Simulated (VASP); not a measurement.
Output of a VASP run:

**OUTCAR**
```
 ion  position               nearest neighbor table
   1  0.500  0.000  0.000-   2 2.37  30 2.37  45 2.37  61 2.37
   2  0.625  0.125  0.125-   1 2.37   3 2.37   5 2.37  17 2.37
   3  0.750  0.250  0.000-   2 2.37   4 2.37  26 2.37  47 2.37
   4  0.875  0.375  0.125-   3 2.37  19 2.37  27 2.37  31 2.37
   5  0.750  0.000  0.250-   2 2.37   6 2.37  14 2.37  36 2.37
   6  0.875  0.125  0.375-   5 2.37  23 2.37  31 2.37  37 2.37
   7  0.000  0.000  0.000-   8 2.37  14 2.37  26 2.37  63 2.37
   8  0.125  0.125  0.125-   7 2.37   9 2.37  15 2.37  31 2.37
   9  0.250  0.250  0.000-   8 2.37  10 2.37  45 2.37  57 2.37
  10  0.375  0.375  0.125-   9 2.37  11 2.37  17 2.37  33 2.37
  11  0.500  0.500  0.000-  10 2.37  12 2.37  47 2.37  59 2.37
  12  0.625  0.625  0.125-  11 2.37  13 2.37  19 2.37  35 2.37
  13  0.750  0.750  0.000-  12 2.37  14 2.37  49 2.37  61 2.37
  14  0.875  0.875  0.125-   5 2.37   7 2.37  13 2.37  50 2.37
  15  0.250  0.000  0.250-   8 2.37  16 2.37  30 2.37  51 2.37
  16  0.375  0.125  0.375-  15 2.37  17 2.37  21 2.37  39 2.37
  17  0.500  0.250  0.250-   2 2.37  10 2.37  16 2.37  18 2.42
  18  0.625  0.379  0.379-  64 2.33  19 2.36  23 2.37  17 2.42
  19  0.750  0.500  0.250-  18 2.36  12 2.37   4 2.37  20 2.37
  20  0.875  0.625  0.375-  19 2.37  42 2.37  50 2.37  52 2.37
  21  0.500  0.000  0.500-  16 2.37  22 2.37  36 2.37  55 2.37
  22  0.625  0.125  0.625-  21 2.37  23 2.37  25 2.37  46 2.37
  23  0.750  0.250  0.500-   6 2.37  22 2.37  24 2.37  18 2.37
  24  0.875  0.375  0.625-  23 2.37  48 2.37  52 2.37  56 2.37
  25  0.750  0.000  0.750-  22 2.37  26 2.37  43 2.37  61 2.37
  26  0.875  0.125  0.875-   3 2.37   7 2.37  25 2.37  56 2.37
  27  0.000  0.500  0.000-   4 2.37  28 2.37  49 2.37  57 2.37
  28  0.125  0.625  0.125-  27 2.37  29 2.37  33 2.37  50 2.37
  29  0.250  0.750  0.000-  28 2.37  30 2.37  59 2.37  63 2.37
  30  0.375  0.875  0.125-   1 2.37  15 2.37  29 2.37  35 2.37
  31  0.000  0.250  0.250-   4 2.37   6 2.37   8 2.37  32 2.37
  32  0.125  0.375  0.375-  31 2.37  33 2.37  39 2.37  52 2.37
  33  0.250  0.500  0.250-  10 2.37  28 2.37  32 2.37  34 2.39
  34  0.376  0.627  0.375-  35 2.35  54 2.36  33 2.39  64 2.41
  35  0.500  0.750  0.250-  34 2.35  30 2.37  12 2.37  36 2.37
  36  0.625  0.875  0.375-   5 2.37  21 2.37  35 2.37  42 2.37
  37  0.000  0.000  0.500-   6 2.37  38 2.37  43 2.37  51 2.37
  38  0.125  0.125  0.625-  37 2.37  39 2.37  44 2.37  56 2.37
  39  0.250  0.250  0.500-  16 2.37  32 2.37  38 2.37  40 2.41
  40  0.376  0.379  0.627-  64 2.30  58 2.34  46 2.38  39 2.41
  41  0.623  0.621  0.627-  64 2.34  48 2.35  60 2.37  42 2.42
  42  0.750  0.750  0.500-  20 2.37  36 2.37  43 2.37  41 2.42
  43  0.875  0.875  0.625-  25 2.37  37 2.37  42 2.37  62 2.37
  44  0.250  0.000  0.750-  38 2.37  45 2.37  55 2.37  63 2.37
  45  0.375  0.125  0.875-   1 2.37   9 2.37  44 2.37  46 2.37
  46  0.500  0.250  0.750-  22 2.37  45 2.37  47 2.37  40 2.38
  47  0.625  0.375  0.875-   3 2.37  11 2.37  46 2.37  48 2.37
  48  0.750  0.500  0.750-  41 2.35  24 2.37  47 2.37  49 2.37
  49  0.875  0.625  0.875-  13 2.37  27 2.37  48 2.37  62 2.37
  50  0.000  0.750  0.250-  14 2.37  20 2.37  28 2.37  51 2.37
  51  0.125  0.875  0.375-  15 2.37  37 2.37  50 2.37  54 2.37
  52  0.000  0.500  0.500-  20 2.37  24 2.37  32 2.37  53 2.37
  53  0.125  0.625  0.625-  52 2.37  54 2.37  58 2.37  62 2.37
  54  0.250  0.750  0.500-  34 2.36  51 2.37  53 2.37  55 2.37
  55  0.375  0.875  0.625-  21 2.37  44 2.37  54 2.37  60 2.37
  56  0.000  0.250  0.750-  24 2.37  26 2.37  38 2.37  57 2.37
  57  0.125  0.375  0.875-   9 2.37  27 2.37  56 2.37  58 2.37
  58  0.250  0.500  0.750-  40 2.34  53 2.37  57 2.37  59 2.37
  59  0.375  0.625  0.875-  11 2.37  29 2.37  58 2.37  60 2.37
  60  0.500  0.750  0.750-  55 2.37  59 2.37  61 2.37  41 2.37
  61  0.625  0.875  0.875-   1 2.37  13 2.37  25 2.37  60 2.37
  62  0.000  0.750  0.750-  43 2.37  49 2.37  53 2.37  63 2.37
  63  0.125  0.875  0.875-   7 2.37  29 2.37  44 2.37  62 2.37
  64  0.500  0.497  0.504-  40 2.30  18 2.33  41 2.34  34 2.41
 Subroutine IBZKPT returns following result:
 Found      1 irreducible k-points:

 Following reciprocal coordinates:
            Coordinates               Weight
  0.000000  0.000000  0.000000      1.000000
   k-points           NKPTS =      1   k-points in BZ     NKDIM =      1   number of bands    NBANDS=    165
   number of dos      NEDOS =    301   number of ions     NIONS =     64
   total plane-waves  NPLWV = 157464
   dimension x,y,z NGX =    54 NGY =   54 NGZ =   54
   dimension x,y,z NGXF=   108 NGYF=  108 NGZF=  108
   ions per type =              63   1
   PREC   = normal    normal or accurate (medium, high low for compatibility)
   ISTART =      0    job   : 0-new  1-cont  2-samecut
   ICHARG =      2    charge: 1-file 2-atom 10-const
...
```

**OSZICAR**
```
...
DAV:   1    -0.334686510722E+03   -0.50079E-02   -0.58811E-01   396   0.128E+00    0.260E-01
RMM:   2    -0.334687763295E+03   -0.12526E-02   -0.15990E-02   330   0.305E-01    0.117E-01
RMM:   3    -0.334687841531E+03   -0.78235E-04   -0.29034E-03   334   0.135E-01    0.531E-02
RMM:   4    -0.334687870564E+03   -0.29034E-04   -0.64565E-04   350   0.620E-02    0.402E-02
RMM:   5    -0.334687869342E+03    0.12221E-05   -0.13359E-04   314   0.287E-02    0.203E-02
RMM:   6    -0.334687871109E+03   -0.17666E-05   -0.39628E-05   249   0.139E-02
   3 F= -.33468787E+03 E0= -.33465182E+03  d E =-.894870E-01
       N       E                     dE             d eps       ncg     rms          rms(c)
DAV:   1    -0.334695186794E+03   -0.73175E-02   -0.25717E-01   348   0.934E-01    0.217E-01
RMM:   2    -0.334695848232E+03   -0.66144E-03   -0.94036E-03   330   0.224E-01    0.990E-02
RMM:   3    -0.334695877995E+03   -0.29763E-04   -0.15504E-03   334   0.100E-01    0.543E-02
RMM:   4    -0.334695872068E+03    0.59268E-05   -0.35367E-04   345   0.461E-02    0.341E-02
RMM:   5    -0.334695871700E+03    0.36811E-06   -0.77878E-05   322   0.215E-02
   4 F= -.33469587E+03 E0= -.33465949E+03  d E =-.800059E-02
       N       E                     dE             d eps       ncg     rms          rms(c)
DAV:   1    -0.334696810703E+03   -0.93863E-03   -0.73122E-02   380   0.496E-01    0.116E-01
RMM:   2    -0.334697003382E+03   -0.19268E-03   -0.26889E-03   330   0.120E-01    0.537E-02
RMM:   3    -0.334697014211E+03   -0.10829E-04   -0.45502E-04   334   0.544E-02    0.302E-02
RMM:   4    -0.334697013800E+03    0.41074E-06   -0.10596E-04   337   0.252E-02    0.194E-02
RMM:   5    -0.334697013792E+03    0.77962E-08   -0.23268E-05   210   0.117E-02
   5 F= -.33469701E+03 E0= -.33466044E+03  d E =-.914268E-02
       N       E                     dE             d eps       ncg     rms          rms(c)
DAV:   1    -0.334699438979E+03   -0.24252E-02   -0.80152E-02   348   0.538E-01    0.139E-01
RMM:   2    -0.334699555149E+03   -0.11617E-03   -0.27823E-03   330   0.117E-01    0.729E-02
RMM:   3    -0.334699487303E+03    0.67846E-04   -0.42988E-04   331   0.537E-02    0.314E-02
RMM:   4    -0.334699484990E+03    0.23130E-05   -0.10536E-04   337   0.257E-02    0.179E-02
RMM:   5    -0.334699485362E+03   -0.37255E-06   -0.26351E-05   204   0.130E-02
   6 F= -.33469949E+03 E0= -.33466298E+03  d E =-.247157E-02
       N       E                     dE             d eps       ncg     rms          rms(c)
DAV:   1    -0.334699897227E+03   -0.41224E-03   -0.30974E-02   380   0.334E-01    0.853E-02
RMM:   2    -0.334699946031E+03   -0.48804E-04   -0.10863E-03   330   0.731E-02    0.451E-02
RMM:   3    -0.334699921320E+03    0.24711E-04   -0.17159E-04   332   0.340E-02    0.199E-02
RMM:   4    -0.334699920856E+03    0.46367E-06   -0.41642E-05   249   0.163E-02
   7 F= -.33469992E+03 E0= -.33466346E+03  d E =-.290706E-02
       N       E                     dE             d eps       ncg     rms          rms(c)
DAV:   1    -0.334700681823E+03   -0.76050E-03   -0.63999E-02   348   0.431E-01    0.951E-02
RMM:   2    -0.334700742533E+03   -0.60710E-04   -0.13177E-03   330   0.801E-02    0.472E-02
RMM:   3    -0.334700711518E+03    0.31015E-04   -0.20589E-04   332   0.360E-02    0.228E-02
RMM:   4    -0.334700709324E+03    0.21936E-05   -0.51228E-05   290   0.174E-02
   8 F= -.33470071E+03 E0= -.33466439E+03  d E =-.788468E-03
```

**OUTCAR**
```
------------------------ aborting loop because EDIFF is reached ----------------------------------------
  FORCE on cell =-STRESS in cart. coord.  units (eV):
  Direction    XX          YY          ZZ          XY          YZ          ZX
  --------------------------------------------------------------------------------------
  Total        7.7692270      6.7764355      8.2285073     -1.0248930     -0.7007878     -1.9957630
  in kB        9.5144756      8.2986674     10.0769269     -1.2551209     -0.8582101     -2.4440833
  external PRESSURE =       9.2966900 kB  Pullay stress =       0.0000000 kB
  volume of cell :     1308.29
      direct lattice vectors                 reciprocal lattice vectors
    10.937074700  0.000000000  0.000000000     0.091432127  0.000000000  0.000000000
     0.000000000 10.937074700  0.000000000     0.000000000  0.091432127  0.000000000
     0.000000000  0.000000000 10.937074700     0.000000000  0.000000000  0.091432127
 POSITION                                       TOTAL-FORCE (eV/Angst)
 -----------------------------------------------------------------------------------
      5.46636     10.93570      0.00158        -0.004295     -0.001658      0.001669
      6.83486      1.36547      1.36759         0.005110      0.001116     -0.002404
      8.20122      2.73358      0.00053         0.007637     -0.000959     -0.002967
      9.57711      4.10412      1.36391         0.009034     -0.014673     -0.005167
      8.20004     10.93465      2.73783         0.007322     -0.000382     -0.002019
      9.57438      1.36601      4.10367         0.006023     -0.004824     -0.000654
     10.93650     10.93425     10.93605        -0.000399     -0.000213      0.001935
      1.36903      1.36942      1.36931         0.003508     -0.004130      0.006115
      2.73718      2.73548      0.00328        -0.009631     -0.002240      0.000820
      4.10750      4.10469      1.37740        -0.003478      0.001677      0.000531
      5.46817      5.46730      0.00112         0.001316      0.002300     -0.002656
      6.83490      6.83159      1.37439         0.001663      0.001682     -0.003765
      8.19956      8.19925      0.00075        -0.001580      0.004487      0.000758
      9.56874      9.57035      1.36964         0.002617     -0.002820      0.001320
      2.73899      0.00501      2.73935        -0.005214     -0.003830     -0.000056
      4.10896      1.38249      4.10793        -0.002252      0.003697      0.004236
      5.48705      2.73959      2.73838         0.009733     -0.001978     -0.004805
      6.85386      4.10871      4.09378         0.006557      0.004634      0.000933
      8.20900      5.45088      2.72820         0.002638     -0.010209     -0.004586
      9.56398      6.83226      4.10400         0.004240     -0.005606     -0.004708
      5.46823     10.93687      5.46829         0.000348     -0.000314      0.002259
      6.83021      1.37922      6.83069         0.001178      0.007366      0.002577
      8.20215      2.73535      5.45150         0.003025     -0.005101     -0.015376
      9.56557      4.10246      6.83217        -0.003290     -0.001245     -0.002639
      8.19748      0.00231      8.19750        -0.001540      0.005439      0.004701
      9.56935      1.36882      9.56920        -0.005098     -0.002209     -0.002660
     10.93477      5.46439      0.00296        -0.000889     -0.000748     -0.001762
      1.36393      6.83695      1.36632        -0.000784      0.008836     -0.001710
      2.73546      8.20121      0.00056        -0.000042      0.005979      0.005980
      4.10275      9.57810      1.36639        -0.005871      0.001628     -0.000537
      0.00291      2.73615      2.73679        -0.000552     -0.007333     -0.000457
      1.37682      4.10619      4.10668         0.002191     -0.000030      0.003044
      2.73709      5.48105      2.73572        -0.001813      0.004099      0.000310
      4.09300      6.85602      4.09191         0.011299      0.000543      0.010308
      5.45721      8.20244      2.73202        -0.016236     -0.003513      0.001128
      6.83307      9.56380      4.10609        -0.006665      0.004097     -0.000751
     10.93407     10.93346      5.46624         0.000999      0.004725     -0.001350
      1.36436      1.36427      6.83549         0.003341      0.007490      0.000183
      2.73691      2.73820      5.48519         0.003283      0.005973      0.012411
      4.08537      4.10404      6.86553         0.013625      0.014696     -0.002371
      6.85020      6.85086      6.86120         0.002143      0.001891      0.001134
      8.19785      8.19486      5.48019        -0.004294     -0.000721      0.000261
      9.57145      9.57448      6.83698        -0.001699      0.005158      0.005032
      2.73678     10.93544      8.20015        -0.002610     -0.000591      0.006582
      4.10308      1.36427      9.57680        -0.005146     -0.003707      0.008563
      5.45151      2.73327      8.20557        -0.007977     -0.001131      0.001365
      6.83271      4.10174      9.56759        -0.001260     -0.002261      0.000344
      8.20412      5.47376      8.20537        -0.009323      0.006248     -0.009713
      9.57679      6.83852      9.57665        -0.002772      0.002951     -0.000775
     10.93543      8.20039      2.73783         0.008319      0.010342      0.000620
      1.36517      9.57803      4.10378        -0.006286      0.004524     -0.001987
     10.93682      5.46810      5.46801        -0.000121      0.000462      0.006031
      1.37291      6.83310      6.83370         0.003864     -0.007160      0.005661
      2.73309      8.20164      5.45568        -0.005133     -0.000317     -0.011176
      4.10361      9.56552      6.83284        -0.001166      0.001583     -0.001114
     10.93664      2.73459      8.20104        -0.005167      0.000836      0.007852
...
```
(Selected blocks of OUTCAR.)

### POSCAR
```
ZnSi63
1
   10.9370747000     0.0000000000     0.0000000000
    0.0000000000    10.9370747000     0.0000000000
   -0.0000000000    -0.0000000000    10.9370747000
Si Zn
63 1
Direct
  0.5000000000   0.0000000000   0.0000000000
  0.6250000000   0.1250000000   0.1250000000
  0.7500000000   0.2500000000   0.0000000000
  0.8750000000   0.3750000000   0.1250000000
  0.7500000000   0.0000000000   0.2500000000
  0.8750000000   0.1250000000   0.3750000000
  0.0000000000   0.0000000000   0.0000000000
  0.1250000000   0.1250000000   0.1250000000
  0.2500000000   0.2500000000   0.0000000000
  0.3750000000   0.3750000000   0.1250000000
  0.5000000000   0.5000000000   0.0000000000
  0.6250000000   0.6250000000   0.1250000000
  0.7500000000   0.7500000000   0.0000000000
  0.8750000000   0.8750000000   0.1250000000
  0.2500000000   0.0000000000   0.2500000000
  0.3750000000   0.1250000000   0.3750000000
  0.5000000000   0.2500000000   0.2500000000
  0.6254290000   0.3793020000   0.3786580000
  0.7500000000   0.5000000000   0.2500000000
  0.8750000000   0.6250000000   0.3750000000
  0.5000000000   0.0000000000   0.5000000000
  0.6250000000   0.1250000000   0.6250000000
  0.7500000000   0.2500000000   0.5000000000
  0.8750000000   0.3750000000   0.6250000000
  0.7500000000   0.0000000000   0.7500000000
  0.8750000000   0.1250000000   0.8750000000
  0.0000000000   0.5000000000   0.0000000000
  0.1250000000   0.6250000000   0.1250000000
  0.2500000000   0.7500000000   0.0000000000
  0.3750000000   0.8750000000   0.1250000000
  0.0000000000   0.2500000000   0.2500000000
  0.1250000000   0.3750000000   0.3750000000
  0.2500000000   0.5000000000   0.2500000000
  0.3759740000   0.6267570000   0.3753710000
  0.5000000000   0.7500000000   0.2500000000
  0.6250000000   0.8750000000   0.3750000000
  0.0000000000   0.0000000000   0.5000000000
  0.1250000000   0.1250000000   0.6250000000
  0.2500000000   0.2500000000   0.5000000000
  0.3761170000   0.3793120000   0.6265250000
  0.6228090000   0.6212300000   0.6266010000
  0.7500000000   0.7500000000   0.5000000000
  0.8750000000   0.8750000000   0.6250000000
  0.2500000000   0.0000000000   0.7500000000
  0.3750000000   0.1250000000   0.8750000000
  0.5000000000   0.2500000000   0.7500000000
  0.6250000000   0.3750000000   0.8750000000
  0.7500000000   0.5000000000   0.7500000000
  0.8750000000   0.6250000000   0.8750000000
  0.0000000000   0.7500000000   0.2500000000
  0.1250000000   0.8750000000   0.3750000000
  0.0000000000   0.5000000000   0.5000000000
  0.1250000000   0.6250000000   0.6250000000
  0.2500000000   0.7500000000   0.5000000000
  0.3750000000   0.8750000000   0.6250000000
  0.0000000000   0.2500000000   0.7500000000
  0.1250000000   0.3750000000   0.8750000000
  0.2500000000   0.5000000000   0.7500000000
  0.3750000000   0.6250000000   0.8750000000
  0.5000000000   0.7500000000   0.7500000000
  0.6250000000   0.8750000000   0.8750000000
  0.0000000000   0.7500000000   0.7500000000
  0.1250000000   0.8750000000   0.8750000000
  0.4995110000   0.4974630000   0.5035510000
```

### Question
Write an INCAR and KPOINTS that could have produced this output.

### Answer
Several could match; the one computed here: the input of the run itself, PBE GGA, plane waves, VASP's PBE PAW potentials (set 64).

INCAR:
```
SYSTEM = ZnSi63
PREC = Normal; ENCUT = 400; LREAL = Auto
LASPH = T; ISYM = 0
EDIFF = 1E-5; NELM = 100; NELMIN = 4
ALGO = Fast; LMAXMIX = 4
ISMEAR = 0; SIGMA = 0.05
GGA = PE
IBRION = 2; NSW = 60; ISIF = 2
EDIFFG = -0.03
LWAVE = T; LCHARG = F
```

**KPOINTS**
```
Automatic mesh
0
Gamma
1 1 1
0 0 0
```

POTCAR, in this order: Si Zn (PBE.64 set). Program: vasp_gam.

The supercell is sampled at Γ alone, which is coarse: total energies, pressure and levels can be off, energies of defects by several tenths of an eV.

The cell is a supercell with a defect, built from Si (diamond): Zn_Si. The run is not spin-polarised, so no state with unpaired spins was tried.
